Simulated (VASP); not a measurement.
All values below come from PBE GGA, VASP's PBE PAW potentials (set 64) (plane waves; VASP).

VASP input:

### INCAR
```
LWAVE=.FALSE.
KSPACING=0.25
LASPH=.TRUE.   # aspherical one-centre terms
EDIFF=1E-6   # SCF stop (eV)
GGA=PE   # PBE
NELM=100   # most electronic steps
ALGO=Normal
KGAMMA=.FALSE.
LMAXMIX=4   # l cut-off of mixed one-centre charges
LREAL=.FALSE.   # projection in real space or not
ISIF=2   # forces and stress, cell fixed
ISMEAR=1   # Methfessel-Paxton
SYSTEM=V
LCHARG=.FALSE.
SIGMA=0.1   # width (eV)
PREC=Accurate
ENCUT=400   # plane-wave cut-off (eV)
```

### POSCAR
```
V
1
   -1.5524600000     1.5365920000     1.5171490000
    1.5524600000    -1.5365920000     1.5171490000
    1.5524600000     1.5365920000    -1.5171490000
V
1
Direct
  0.0000000000   0.0000000000   0.0000000000
```

POTCAR, in this order: V_sv (PBE.64 set). Program: vasp_std.

The run wrote:

**OUTCAR**
```
 ion  position               nearest neighbor table
   1  0.000  0.000  0.000-
  LATTYP: Found a body centered orthorhombic cell.
 ALAT       =     3.0342980000
 B/A-ratio  =     1.0128154848
 C/A-ratio  =     1.0232745762
 Subroutine PRICEL returns:
 Original cell was already a primitive cell.
 Subroutine GETGRP returns: Found  8 space group operations
The static configuration has the point symmetry D_2h.
The dynamic configuration has the point symmetry D_2h.
 Subroutine INISYM returns: Found  8 space group operations
 Subroutine IBZKPT returns following result:
 Found    279 irreducible k-points:

 Following reciprocal coordinates:
            Coordinates               Weight
  0.041667  0.041667  0.041667      8.000000
  0.125000  0.041667  0.041667      8.000000
  0.208333  0.041667  0.041667      8.000000
  0.291667  0.041667  0.041667      8.000000
  0.375000  0.041667  0.041667      8.000000
  0.458333  0.041667  0.041667      4.000000
 -0.041667  0.041667  0.041667      2.000000
  0.041667  0.125000  0.041667      8.000000
  0.125000  0.125000  0.041667      8.000000
  0.208333  0.125000  0.041667      8.000000
  0.291667  0.125000  0.041667      8.000000
  0.375000  0.125000  0.041667      8.000000
  0.458333  0.125000  0.041667      8.000000
 -0.458333  0.125000  0.041667      8.000000
 -0.375000  0.125000  0.041667      8.000000
 -0.291667  0.125000  0.041667      8.000000
 -0.208333  0.125000  0.041667      8.000000
 -0.125000  0.125000  0.041667      4.000000
 -0.041667  0.125000  0.041667      4.000000
  0.041667  0.208333  0.041667      8.000000
  0.125000  0.208333  0.041667      8.000000
  0.208333  0.208333  0.041667      8.000000
  0.291667  0.208333  0.041667      8.000000
...
```

File OSZICAR:
```
       N       E                     dE             d eps       ncg     rms          rms(c)
DAV:   1     0.698542732035E+02    0.69854E+02   -0.64340E+03  5604   0.117E+03
DAV:   2    -0.923694387202E+01   -0.79091E+02   -0.77347E+02  5758   0.326E+02
DAV:   3    -0.104706961550E+02   -0.12338E+01   -0.12176E+01  5884   0.476E+01
DAV:   4    -0.104784228906E+02   -0.77267E-02   -0.77255E-02  5648   0.394E+00
DAV:   5    -0.104784961285E+02   -0.73238E-04   -0.73237E-04  5818   0.387E-01    0.166E+01
DAV:   6    -0.898676604341E+01    0.14917E+01   -0.66199E+00  5600   0.372E+01    0.133E+00
DAV:   7    -0.896826231288E+01    0.18504E-01   -0.27899E-02  5606   0.278E+00    0.819E-01
DAV:   8    -0.895889688097E+01    0.93654E-02   -0.69230E-03  5682   0.134E+00    0.580E-02
DAV:   9    -0.895894117113E+01   -0.44290E-04   -0.75592E-05  5606   0.140E-01    0.257E-02
DAV:  10    -0.895894453205E+01   -0.33609E-05   -0.64926E-06  5644   0.333E-02    0.251E-03
DAV:  11    -0.895894454364E+01   -0.11588E-07   -0.21738E-07  2812   0.895E-03
   1 F= -.89589445E+01 E0= -.89592321E+01  d E =0.862754E-03
```

### OUTCAR
```
------------------------ aborting loop because EDIFF is reached ----------------------------------------
  FORCE on cell =-STRESS in cart. coord.  units (eV):
  Direction    XX          YY          ZZ          XY          YZ          ZX
  --------------------------------------------------------------------------------------
  Total       -1.3342390     -1.1803975     -0.9895337      0.0000000     -0.0000000      0.0000000
  in kB     -147.6648071   -130.6386382   -109.5150847      0.0000000     -0.0000000      0.0000000
  external PRESSURE =    -129.2728434 kB  Pullay stress =       0.0000000 kB
  volume of cell :       14.48
      direct lattice vectors                 reciprocal lattice vectors
    -1.552460000  1.536592000  1.517149000     0.000000000  0.325395421  0.329565521
     1.552460000 -1.536592000  1.517149000     0.322069490  0.000000000  0.329565521
     1.552460000  1.536592000 -1.517149000     0.322069490  0.325395421  0.000000000
 POSITION                                       TOTAL-FORCE (eV/Angst)
 -----------------------------------------------------------------------------------
      0.00000      0.00000      0.00000        -0.000000      0.000000      0.000000
 -----------------------------------------------------------------------------------
    total drift:                                0.000000      0.000000      0.000000
  FREE ENERGIE OF THE ION-ELECTRON SYSTEM (eV)
  ---------------------------------------------------
  free  energy   TOTEN  =        -8.9589445436 eV

  energy  without entropy=       -8.9598072974  energy(sigma->0) =       -8.95923213
```
(Selected blocks of OUTCAR.)

The crystal is bcc V with its cell strained to body-centred orthorhombic; its one atom stays on its ideal site. The cell was not relaxed at this level. The run is one of a series of settings (KGAMMA = .FALSE., KSPACING = 0.25, KPOINTS file removed against the base run), some of them coarse on purpose. The run is not spin-polarised, so no magnetic state was tried.
